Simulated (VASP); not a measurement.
Consider the following.

Cl has the hexagonal space group P6₃/mmc (No. 194), Pearson symbol hP4. Cell: a = b = 3.599 Å, c = 7.493 Å, α = β = 90.00°, γ = 120.00°. Cl1 on 2a has no neighbour by this rule. Cl2 on 2c is surrounded by no neighbour by this rule. (Neighbours: up to the widest gap in distance over summed covalent radii, below 1.35, at either atom.)

Calculation: PBEsol GGA, VASP's PBE PAW potentials (set 64) (plane waves; VASP). Run with 480 eV cut-off, 10×10×4 Γ-centred mesh, first-order Methfessel-Paxton smearing of 0.10 eV, potentials Cl.

Each relaxation starts from this cell; other phases were not tried.

Task: The cell is relaxed at 5 GPa. What happens?

Result: The volume per atom goes from 21.01 to 18.78 Å³ (-10.6 %), and the cell becomes a = b = 3.385 Å, c = 7.571 Å, α = β = 90.00°, γ = 120.00°, space group P6_3/mmc.

Task: The cell is relaxed at 10 GPa. What happens?

Result: The volume per atom goes from 21.01 to 17.34 Å³ (-17.4 %), and the cell becomes a = b = 3.2375 Å, c = 7.6433 Å, α = β = 90.00°, γ = 120.00°, space group P6_3/mmc.

Failed runs are left out, and for metals the shear rows, which the mesh's noise covers.

The structure was generated: Cl was put into the dhcp type (P6_3/mmc), a hypothetical atomic lattice, run without spin polarisation. Real solid chlorine at these pressures consists of Cl₂ molecules.
